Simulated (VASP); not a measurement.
These are PBEsol GGA, VASP's PBE PAW potentials (set 64) (plane waves; VASP) values and carry that method's errors.

Input for VASP

File KPOINTS:
```
Automatic mesh
0
Gamma
8 8 8
0 0 0
```

INCAR:
```
SYSTEM = K3IO
PREC = Accurate
ENCUT = 520
EDIFF = 1E-7
NELM = 100
ALGO = Normal
LREAL = .FALSE.
LASPH = .TRUE.
ISMEAR = 0
SIGMA = 0.01
GGA = PS
LMAXMIX = 4
LWAVE = .FALSE.
LCHARG = .FALSE.
LOPTICS = .TRUE.
NBANDS = 72
NEDOS = 1001
CSHIFT = 0.1
```

File POSCAR:
```
K3IO
1
    5.2737274204    -0.0000000000     0.0000000000
   -0.0000000000     5.2737274204    -0.0000000000
    0.0000000000    -0.0000000000     5.2737274204
K I O
3 1 1
Direct
  0.5000000000   0.0000000000   0.0000000000
  0.0000000000   0.5000000000   0.0000000000
  0.0000000000   0.0000000000   0.5000000000
  0.5000000000   0.5000000000   0.5000000000
  0.0000000000   0.0000000000   0.0000000000
```

POTCAR, in this order: K_sv I O (PBE.64 set). Program: vasp_std.

The run wrote:

**OSZICAR**
```
       N       E                     dE             d eps       ncg     rms          rms(c)
DAV:   1     0.337383996820E+03    0.33738E+03   -0.14905E+04  5040   0.492E+02
DAV:   2    -0.115841189251E+01   -0.33854E+03   -0.30931E+03  5704   0.181E+02
DAV:   3    -0.219588733326E+02   -0.20800E+02   -0.20504E+02  7944   0.371E+01
DAV:   4    -0.223425943834E+02   -0.38372E+00   -0.38214E+00  7168   0.425E+00
DAV:   5    -0.223477908920E+02   -0.51965E-02   -0.51959E-02  6736   0.541E-01    0.115E+01
DAV:   6    -0.173397715702E+02    0.50080E+01   -0.74269E+00  5520   0.636E+00    0.119E+01
DAV:   7    -0.169831712447E+02    0.35660E+00   -0.61731E-01  5920   0.180E+00    0.532E+00
DAV:   8    -0.166617337443E+02    0.32144E+00   -0.53154E-01  5768   0.163E+00    0.184E+00
DAV:   9    -0.166559999368E+02    0.57338E-02   -0.58002E-02  6608   0.598E-01    0.532E-01
DAV:  10    -0.166613443547E+02   -0.53444E-02   -0.99057E-03  5848   0.250E-01    0.270E-01
DAV:  11    -0.166602719752E+02    0.10724E-02   -0.45315E-03  6480   0.121E-01    0.109E-01
DAV:  12    -0.166604900269E+02   -0.21805E-03   -0.14663E-03  5928   0.756E-02    0.872E-02
DAV:  13    -0.166602817849E+02    0.20824E-03   -0.58471E-04  6000   0.413E-02    0.113E-02
DAV:  14    -0.166602961570E+02   -0.14372E-04   -0.37773E-05  5784   0.127E-02    0.149E-02
DAV:  15    -0.166602949475E+02    0.12095E-05   -0.14458E-05  5992   0.678E-03    0.617E-03
DAV:  16    -0.166602946110E+02    0.33652E-06   -0.21471E-06  5944   0.306E-03    0.318E-03
DAV:  17    -0.166602946532E+02   -0.42206E-07   -0.19194E-07  5832   0.107E-03
   1 F= -.16660295E+02 E0= -.16660295E+02  d E =-.100765E-27
 imaginary and real dielectric function
```

OUTCAR:
```
------------------------ aborting loop because EDIFF is reached ----------------------------------------
  FORCE on cell =-STRESS in cart. coord.  units (eV):
  Direction    XX          YY          ZZ          XY          YZ          ZX
  --------------------------------------------------------------------------------------
  Total       -0.0593110     -0.0593110     -0.0593110      0.0000000     -0.0000000      0.0000000
  in kB       -0.6478774     -0.6478774     -0.6478774      0.0000000     -0.0000000      0.0000000
  external PRESSURE =      -0.6478774 kB  Pullay stress =       0.0000000 kB
  volume of cell :      146.67
      direct lattice vectors                 reciprocal lattice vectors
     5.273727420  0.000000000  0.000000000     0.189619205  0.000000000  0.000000000
     0.000000000  5.273727420  0.000000000     0.000000000  0.189619205  0.000000000
     0.000000000  0.000000000  5.273727420     0.000000000  0.000000000  0.189619205
 POSITION                                       TOTAL-FORCE (eV/Angst)
 -----------------------------------------------------------------------------------
      2.63686      0.00000      0.00000         0.000000      0.000000      0.000000
      0.00000      2.63686      0.00000         0.000000      0.000000      0.000000
      0.00000      0.00000      2.63686         0.000000      0.000000      0.000000
      2.63686      2.63686      2.63686         0.000000      0.000000      0.000000
      0.00000      0.00000      0.00000         0.000000      0.000000      0.000000
 -----------------------------------------------------------------------------------
    total drift:                               -0.000000      0.000000     -0.000000
  FREE ENERGIE OF THE ION-ELECTRON SYSTEM (eV)
  ---------------------------------------------------
  free  energy   TOTEN  =       -16.6602946532 eV

  energy  without entropy=      -16.6602946532  energy(sigma->0) =      -16.66029465

 plasma frequency squared (from intraband transitions) (eV^2)
  --------------------------------------------------------------------------------------
       0.000      -0.000       0.000
      -0.000       0.000      -0.000
       0.000      -0.000       0.000

 plasma frequency squared (from interband transitions, int dw w eps(2)(w)) (eV^2)
  --------------------------------------------------------------------------------------
     276.705       0.000      -0.000      -0.000      -0.000      -0.000
      -0.000       0.000     276.705       0.000       0.000       0.000
      -0.000       0.000       0.000      -0.000     276.705       0.000
```
(Selected blocks of OUTCAR.)

The structure comes from a computed database's K3IO entry (Pm-3m); how it stands against other phases isn't given here. It was relaxed first.
